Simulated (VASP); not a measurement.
Given:

```
EuS
1.0
    0.00000     2.98500     2.98500
    2.98500     0.00000     2.98500
    2.98500     2.98500     0.00000
Eu S
1 1
Cartesian
  0.00000   0.00000   0.00000
  2.98500   2.98500   2.98500
```

Calculation: r2SCAN meta-GGA, VASP's PBE PAW potentials (set 64) (plane waves; VASP). Run with 400 eV cut-off, 7×7×7 Γ-centred mesh, Gaussian smearing of 0.050 eV, potentials Eu_2 S.

The 4f electrons are frozen in the core of the lanthanide potential, so 4f levels, which can set the real gap, and their magnetism are missing. Energy and stress use the plane-wave basis of the starting cell.

The ions, cell shape and volume are relaxed. Predict the relaxed structure.

```
EuS
1.0
    0.00000     2.92585     2.92585
    2.92585     0.00000     2.92585
    2.92585     2.92585     0.00000
Eu S
1 1
Cartesian
  0.00000   0.00000   0.00000
  2.92585   2.92585   2.92585
```
Space group Fm-3m (225), at a tolerance of 0.03 Å.

How do energy and volume change from the first to the last step?

The energy (σ→0) changes by -17.2 meV/atom and the volume by -5.8 %, in 3 ionic steps.

The compound is EuS in the rock salt structure. This run relaxes it. Symmetry was kept, so distortions that lower it aren't found.
